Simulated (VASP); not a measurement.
These are PBEsol GGA, VASP's PBE PAW potentials (set 64) (plane waves; VASP 6.6.1) values and carry that method's errors.

VASP input:

**INCAR**
```
ALGO  =  Normal
DIPOL  =  0.123 0.137 0.151
EDIFF  =  1E-7
ENCUT  =  520
GGA  =  PS
ISIF  =  2
ISMEAR  =  0
LASPH  =  T
LCALCPOL  =  T
LCHARG  =  F
LMAXMIX  =  4
LREAL  =  F
LWAVE  =  F
NELM  =  100
PREC  =  Accurate
SIGMA  =  0.01
SYSTEM  =  ZrPbO3
```

File POSCAR:
```
ZrPbO3
4.1190010
  1.0000000676   0.0000000000   0.0000000000
  0.0000000000   0.7120649476   0.7281418552
  0.0000000000  -0.7120649476   0.7281418552
Zr Pb O
1 1 3
Cart
  0.5000000338   0.0000000000   0.7593034140
  0.0000000000   0.0000000000   1.4874452692
  0.5000000338  -0.3560324738   0.3952324864
  0.5000000338   0.3560324738   0.3952324864
  0.0000000000   0.0000000000   0.7593034140
```

KPOINTS:
```
Automatic mesh
0
Gamma
6 6 6
0 0 0
```

POTCAR, in this order: Zr_sv Pb_d O (PBE.64 set). Program: vasp_std.

Output

File OSZICAR:
```
       N       E                     dE             d eps       ncg     rms          rms(c)
DAV:   1     0.548218302878E+03    0.54822E+03   -0.23115E+04  2704   0.191E+03
DAV:   2     0.172932175931E+02   -0.53093E+03   -0.51766E+03  3070   0.527E+02
DAV:   3    -0.447175161650E+02   -0.62011E+02   -0.60396E+02  3744   0.180E+02
DAV:   4    -0.487200785788E+02   -0.40026E+01   -0.39958E+01  4504   0.378E+01
DAV:   5    -0.488445791408E+02   -0.12450E+00   -0.12447E+00  3850   0.528E+00    0.311E+01
DAV:   6    -0.413269536704E+02    0.75176E+01   -0.48204E+01  3468   0.448E+01    0.139E+01
DAV:   7    -0.411435462784E+02    0.18341E+00   -0.37308E+00  3620   0.120E+01    0.853E+00
DAV:   8    -0.410703044487E+02    0.73242E-01   -0.42576E-01  4046   0.626E+00    0.724E-01
DAV:   9    -0.410652239295E+02    0.50805E-02   -0.85341E-02  4062   0.211E+00    0.360E-01
DAV:  10    -0.410656364102E+02   -0.41248E-03   -0.74779E-03  3776   0.865E-01    0.217E-01
DAV:  11    -0.410657195352E+02   -0.83125E-04   -0.21089E-03  4022   0.420E-01    0.427E-02
DAV:  12    -0.410656987473E+02    0.20788E-04   -0.23551E-04  3680   0.161E-01    0.200E-02
DAV:  13    -0.410656979823E+02    0.76493E-06   -0.25737E-05  3958   0.402E-02    0.116E-02
DAV:  14    -0.410656982996E+02   -0.31722E-06   -0.31395E-06  3766   0.184E-02    0.440E-03
DAV:  15    -0.410656980773E+02    0.22224E-06   -0.45524E-07  2976   0.683E-03    0.157E-03
DAV:  16    -0.410656979260E+02    0.15128E-06   -0.13327E-07  1818   0.395E-03    0.230E-04
DAV:  17    -0.410656979366E+02   -0.10597E-07   -0.49637E-08  1664   0.249E-03
   1 F= -.41065698E+02 E0= -.41065698E+02  d E =-.353472E-47
```

OUTCAR:
```
------------------------ aborting loop because EDIFF is reached ----------------------------------------
  FORCE on cell =-STRESS in cart. coord.  units (eV):
  Direction    XX          YY          ZZ          XY          YZ          ZX
  --------------------------------------------------------------------------------------
  Total       -0.1274891     -1.3163109     -2.6170307      0.0000000      0.0000000      0.0000000
  in kB       -2.8186569    -29.1023291    -57.8599531      0.0000000      0.0000000      0.0000000
  external PRESSURE =     -29.9269797 kB  Pullay stress =       0.0000000 kB
  volume of cell :       72.47
      direct lattice vectors                 reciprocal lattice vectors
     4.119001279  0.000000000  0.000000000     0.242777298  0.000000000  0.000000000
     0.000000000  2.932996231  2.999217030     0.000000000  0.170474137  0.166710176
     0.000000000 -2.932996231  2.999217030     0.000000000 -0.170474137  0.166710176
 POSITION                                       TOTAL-FORCE (eV/Angst)
 -----------------------------------------------------------------------------------
      2.05950      0.00000      3.12757         0.000000      0.000000      0.000000
      0.00000      0.00000      0.12835         0.000000      0.000000     -0.000000
      2.05950     -1.46650      1.62796         0.000000      0.000000      0.000000
      2.05950      1.46650      1.62796         0.000000      0.000000     -0.000000
      0.00000      0.00000      3.12757         0.000000      0.000000      0.000000
 -----------------------------------------------------------------------------------
    total drift:                                0.000000      0.000001      0.000068
  FREE ENERGIE OF THE ION-ELECTRON SYSTEM (eV)
  ---------------------------------------------------
  free  energy   TOTEN  =       -41.0656979366 eV

  energy  without entropy=      -41.0656979366  energy(sigma->0) =      -41.06569794

            Ionic dipole moment: p[ion]=(    27.13598     1.80673    39.62273 ) |e| Angst

 Total electronic dipole moment: p[elc]=(     0.00000     0.00000    -5.64760 ) |e| Angst
```
(Selected blocks of OUTCAR.)

The structure comes from a computed database's ZrPbO3 entry (Amm2); how it stands against other phases isn't given here. It was relaxed first, which changed the volume by -5 %. For this run the atoms were then moved to the centrosymmetric end of a polarization path, with the lattice held fixed, which gives space group Cmmm. This is not a relaxed structure: the forces vanish by symmetry, and stress remains. The ionic dipole is counted from the point set by DIPOL and the electronic one isn't, so their sum holds a constant offset and isn't itself the polarization. Only differences between points of the path at the same DIPOL and lattice count, up to the polarization quantum.
